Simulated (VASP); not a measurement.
# Al16CN15 (a cell with a defect) in VASP: a series of runs, part 2 of 2

VASP 6.6.1.

### 3 Single point, HSE06

POSCAR reads:

```
Al16CN15
1.0
   -4.3679871192      4.3679871192     -4.3679871192
    4.3679871192      4.3679871192      4.3679871192
    4.3679871192     -4.3679871192     -4.3679871192
Al C N
16 1 15
Direct
    0.0000000000      0.0000318086      0.0000000000
    0.2496553613      0.5017520008      0.2496553613
    0.4979033605     -0.0017520008      0.4979033605
    0.7499681914      0.4999681914      0.7499681914
    0.7503446387      0.2520966395      0.0000000000
    0.0000000000      0.7500000000      0.2500318086
    0.2482479992      0.2479033605      0.4979033605
    0.5020966395      0.7500000000      0.7503446387
    0.5020966395      0.5003446387      0.0000000000
    0.7517520008     -0.0003446387      0.2496553613
    0.0000000000      0.5003446387      0.5020966395
    0.2496553613     -0.0003446387      0.7517520008
    0.2500318086      0.7500000000      0.0000000000
    0.4979033605      0.2479033605      0.2482479992
    0.7503446387      0.7500000000      0.5020966395
    0.0000000000      0.2520966395      0.7503446387
    0.0000000000      0.7500000000      0.0000000000
    0.2513880140      0.2545370056      0.2513880140
    0.5000000000      0.7500000000      0.5000000000
    0.7468510083      0.2454629944      0.7468510083
    0.7486119860      0.0031489917      0.0000000000
    0.0000000000      0.4986119860      0.2531489917
    0.2513880140      0.0013880140      0.5045370056
    0.4954629944      0.4968510083      0.7468510083
    0.5000000000      0.2500000000      0.0000000000
    0.7486119860      0.7500000000      0.2531489917
    0.0000000000      0.2500000000      0.5000000000
    0.2531489917      0.7500000000      0.7486119860
    0.2531489917      0.4986119860      0.0000000000
    0.5045370056      0.0013880140      0.2513880140
    0.7468510083      0.4968510083      0.4954629944
    0.0000000000      0.0031489917      0.7486119860
```

INCAR.step1 reads:

```
PREC     = Accurate       # precision mode
ENCUT    = 520            # plane-wave cutoff, eV
EDIFF    = 1E-5           # SCF threshold, eV
ISMEAR   = 0              # smearing method
SIGMA    = 0.01           # smearing width, eV
LREAL    = Auto         
LASPH    = True           # aspherical terms in the spheres
NELM     = 60             # most SCF steps
ALGO     = Normal         # electronic algorithm
ISIF     = 2              # what is computed and relaxed
LWAVE    = True           # write WAVECAR
NBANDS   = 86             # bands
GGA      = PE             # functional
NELECT   = 128.0        
LUSENCCL = False
```

INCAR.step2 reads:

```
PREC     = Accurate       # precision mode
ENCUT    = 520            # plane-wave cutoff, eV
EDIFF    = 1E-6           # SCF threshold, eV
ISMEAR   = 0              # smearing method
SIGMA    = 0.01           # smearing width, eV
LREAL    = Auto         
LASPH    = True           # aspherical terms in the spheres
NELM     = 60             # most SCF steps
ALGO     = Normal         # electronic algorithm
ISIF     = 2              # what is computed and relaxed
LWAVE    = False          # write WAVECAR
LCHARG   = True           # write CHGCAR
GGA      = PE             # functional
LHFCALC  = True           # exact exchange
HFSCREEN = 0.2079         # screening, 1/A
PRECFOCK = Fast         
LELF     = True           # ELF
LVHAR    = True         
NBANDS   = 86             # bands
ISTART   = 1            
NELECT   = 128.0        
LUSENCCL = False
```

KPOINTS reads:

```
Automatic mesh
0
Gamma
  2 2 2
```

Potentials or basis: VASP PAW PBE potentials, release 64 (Al, C, N).

Launch:

```sh
$ cat potpaw_PBE.64/Al/POTCAR potpaw_PBE.64/C/POTCAR potpaw_PBE.64/N/POTCAR > POTCAR
$ cp INCAR.step1 INCAR
$ mpirun -np 1 vasp_std > vasp.out
$ cp INCAR.step2 INCAR
$ mpirun -np 1 vasp_std > vasp.out
```

OUTCAR:

```text
PREC = Accurate
   ENCUT = 520
   EDIFF = 1E-6
   ISMEAR = 0
   LREAL = Auto
   LASPH = True
   NELM = 60
   ISIF = 2
   GGA = PE
   LHFCALC = True
   HFSCREEN = 0.2079
   PRECFOCK = Fast
   ISTART = 1
   NELECT = 128.0

 ion  position               nearest neighbor table
   1  0.000  0.000  0.000-  17 1.89  18 1.91  21 1.91  32 1.91   7 3.08   8 3.08  14 3.08  15 3.08
                            10 3.08  12 3.08   6 3.09  13 3.09   4 3.09  16 3.10   2 3.10   5 3.10
   2  0.250  0.502  0.250-  18 1.88  19 1.89  22 1.89  29 1.89   3 3.07  13 3.08   6 3.08   5 3.08
                            16 3.08   8 3.09  15 3.09   1 3.10   7 3.10  14 3.10   9 3.10  11 3.10
   3  0.498  0.998  0.498-  20 1.88  19 1.89  23 1.89  30 1.89   2 3.07   6 3.08  13 3.08   7 3.08
                            14 3.08  15 3.09   8 3.09   4 3.10  12 3.10  10 3.10   5 3.10  16 3.10
   4  0.750  0.500  0.750-  17 1.89  20 1.91  24 1.91  31 1.91  15 3.08  16 3.08   5 3.08   8 3.08
                             9 3.08  11 3.08   1 3.09   6 3.09  13 3.09  14 3.10   3 3.10   7 3.10
   5  0.750  0.252  0.000-  21 1.88  25 1.89  22 1.89  20 1.89   9 3.07   6 3.08   4 3.08   2 3.08
                            16 3.08  12 3.09  14 3.09   1 3.10   8 3.10  11 3.10  10 3.10   3 3.10
[... 283 lines left out ...]
      5      -9.4837      2.00000
      6      -9.4837      2.00000
[... 226 lines left out ...]
     75      12.7433      0.00000
     76      12.7433      0.00000
 [bands above 76 left out]

------------------------ aborting loop because EDIFF is reached ----------------------------------------

  FORCE on cell =-STRESS in cart. coord.  units (eV):
  Direction    XX          YY          ZZ          XY          YZ          ZX
  --------------------------------------------------------------------------------------
  -------------------------------------------------------------------------------------
  Total       14.1684629     14.1684629     14.1684629     -0.0000000     -0.0000000      0.0000000
  in kB       68.0972039     68.0972039     68.0972039     -0.0000000     -0.0000000      0.0000000
  external PRESSURE =      68.0972039 kB  Pullay stress =       0.0000000 kB

 VOLUME and BASIS-vectors are now :
 -----------------------------------------------------------------------------
  energy-cutoff  :      520.00
  volume of cell :      333.35
      direct lattice vectors                 reciprocal lattice vectors
    -4.367987119  4.367987119 -4.367987119     0.000000000  0.114469202 -0.114469202
     4.367987119  4.367987119  4.367987119     0.114469202  0.114469202  0.000000000
     4.367987119 -4.367987119 -4.367987119     0.114469202  0.000000000 -0.114469202

 POSITION                                       TOTAL-FORCE (eV/Angst)
 -----------------------------------------------------------------------------------
      0.00014      0.00014      0.00014        -0.001999     -0.001999     -0.001999
      2.19165      2.19165      0.01066        -0.023915     -0.023915     -0.025003
      4.36033      4.36033      0.01066         0.023915      0.023915     -0.025003
      2.18385      2.18385     -4.36785         0.001999      0.001999     -0.001999
     -2.17634      4.37865     -2.17634        -0.023915     -0.025003     -0.023915
      4.36813      2.18385      2.18385        -0.001999      0.001999      0.001999
[... 24 lines left out ...]
      1.07218      3.26830     -3.25617        -0.026787      0.018806      0.026787
      3.28368     -3.25617     -3.25617        -0.018806      0.026787      0.026787
 -----------------------------------------------------------------------------------
    total drift:                               -0.000175     -0.000173      0.000013

  FREE ENERGIE OF THE ION-ELECTRON SYSTEM (eV)
  ---------------------------------------------------
  free  energy   TOTEN  =      -266.9392110543 eV

  energy  without entropy=     -266.9392110543  energy(sigma->0) =     -266.93921105
```

OSZICAR.step1:

```text
N       E                     dE             d eps       ncg     rms          rms(c)
DAV:   1     0.551975094921E+03    0.55198E+03   -0.59573E+04   516   0.134E+03
DAV:   2    -0.210082075534E+03   -0.76206E+03   -0.73007E+03   654   0.267E+02
DAV:   3    -0.265741556276E+03   -0.55659E+02   -0.55227E+02   624   0.771E+01
DAV:   4    -0.266550680425E+03   -0.80912E+00   -0.80762E+00   600   0.102E+01
DAV:   5    -0.266565226610E+03   -0.14546E-01   -0.14537E-01   632   0.134E+00    0.348E+01
DAV:   6    -0.226683558457E+03    0.39882E+02   -0.15992E+02   608   0.354E+01    0.121E+01
DAV:   7    -0.226714294207E+03   -0.30736E-01   -0.55367E+00   616   0.703E+00    0.807E+00
DAV:   8    -0.226606113390E+03    0.10818E+00   -0.42970E-01   584   0.257E+00    0.119E+00
DAV:   9    -0.226596425564E+03    0.96878E-02   -0.59003E-02   616   0.745E-01    0.596E-01
DAV:  10    -0.226599802617E+03   -0.33771E-02   -0.21130E-02   616   0.391E-01    0.255E-01
DAV:  11    -0.226599092470E+03    0.71015E-03   -0.58925E-03   600   0.204E-01    0.309E-02
DAV:  12    -0.226599100919E+03   -0.84499E-05   -0.27629E-04   592   0.532E-02    0.233E-02
DAV:  13    -0.226599101297E+03   -0.37723E-06   -0.26711E-05   456   0.176E-02
   1 F= -.22659910E+03 E0= -.22659910E+03  d E =-.100579E-20
```

Run time: 6.7 min. Hardware: 1 × NVIDIA H100 80GB with 1 thread of AMD EPYC 7R13 (Zen 3), shared host; peak memory 1.4 GiB.

What came out:

```
Free energy   : -266.9392 eV
Largest force : 0.042 eV/Å
```

Forces in eV/Å, atoms in the order of the input:
```
Al  -0.002 -0.002 -0.002
Al  -0.024 -0.024 -0.025
Al   0.024  0.024 -0.025
Al   0.002  0.002 -0.002
Al  -0.024 -0.025 -0.024
Al  -0.002  0.002  0.002
Al   0.025  0.024 -0.024
Al   0.024 -0.024  0.025
Al   0.024 -0.025  0.024
Al   0.025 -0.024  0.024
Al  -0.025  0.024  0.024
Al  -0.024  0.025  0.024
Al   0.002 -0.002  0.002
Al   0.024  0.025 -0.024
Al  -0.024  0.024  0.025
Al  -0.025 -0.024 -0.024
C    0.000  0.000  0.000
N    0.027  0.027 -0.019
N    0.000  0.000  0.000
N   -0.027 -0.027 -0.019
N    0.027 -0.019  0.027
N   -0.019 -0.027 -0.027
N    0.027  0.019 -0.027
N    0.019 -0.027  0.027
N    0.000  0.000  0.000
N    0.027 -0.027  0.019
N    0.000  0.000  0.000
N   -0.027  0.027  0.019
N   -0.027 -0.019 -0.027
N    0.019  0.027 -0.027
N   -0.027  0.019  0.027
N   -0.019  0.027  0.027
```

Caveat: the k points lie up to 0.51 Å⁻¹ apart; the cell carries a net charge on a neutralising background, which shifts energy and pressure; the cell is charged against a uniform background, so pressure and absolute levels hang on convention; the PAW data sets were made with another functional, which shifts forces and pressure a little.
